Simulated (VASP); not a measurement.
OSZICAR of a VASP run on SrSnO3 (space group Pm-3m):

**OSZICAR**
```
       N       E                     dE             d eps       ncg     rms          rms(c)
DAV:   1     0.394967803366E+03    0.39497E+03   -0.18821E+04  1783   0.183E+03
DAV:   2     0.529210316221E+00   -0.39444E+03   -0.38488E+03  2096   0.482E+02
DAV:   3    -0.377963225349E+02   -0.38326E+02   -0.37940E+02  2328   0.150E+02
DAV:   4    -0.395604542003E+02   -0.17641E+01   -0.17614E+01  2712   0.282E+01
DAV:   5    -0.396007152466E+02   -0.40261E-01   -0.40238E-01  2643   0.325E+00    0.157E+01
DAV:   6    -0.350972311936E+02    0.45035E+01   -0.24376E+01  2478   0.621E+01    0.120E+01
DAV:   7    -0.350929853753E+02    0.42458E-02   -0.17547E+00  2000   0.795E+00    0.681E+00
DAV:   8    -0.350241559158E+02    0.68829E-01   -0.40994E-01  2277   0.462E+00    0.900E-01
DAV:   9    -0.350050150575E+02    0.19141E-01   -0.12751E-01  2676   0.320E+00    0.204E-01
DAV:  10    -0.350055579617E+02   -0.54290E-03   -0.73724E-03  2253   0.649E-01    0.885E-02
DAV:  11    -0.350056030416E+02   -0.45080E-04   -0.75048E-04  2796   0.232E-01    0.493E-02
DAV:  12    -0.350055765477E+02    0.26494E-04   -0.18336E-04  2610   0.106E-01    0.857E-03
DAV:  13    -0.350055774619E+02   -0.91426E-06   -0.10116E-05  2236   0.203E-02    0.685E-03
DAV:  14    -0.350055770374E+02    0.42452E-06   -0.16081E-06  1396   0.117E-02
   1 F= -.35005577E+02 E0= -.35005577E+02  d E =-.270069E-10
```

Q: Which electronic solver shows in the log?

A: It is blocked Davidson (ALGO = Normal, or the opening steps of other solvers). The INCAR had ALGO = Normal.

Q: Can the final energy be trusted as converged?

A: Self-consistency was reached. It stopped with EDIFF = 1E-6, NELM = 100 (LDA (Ceperley-Alder, Perdew-Zunger), plane waves, VASP's LDA PAW potentials (set 64)).

The structure comes from a computed database's SrSnO3 entry (Pm-3m); how it stands against other phases isn't given here. The cell was not relaxed at this level.
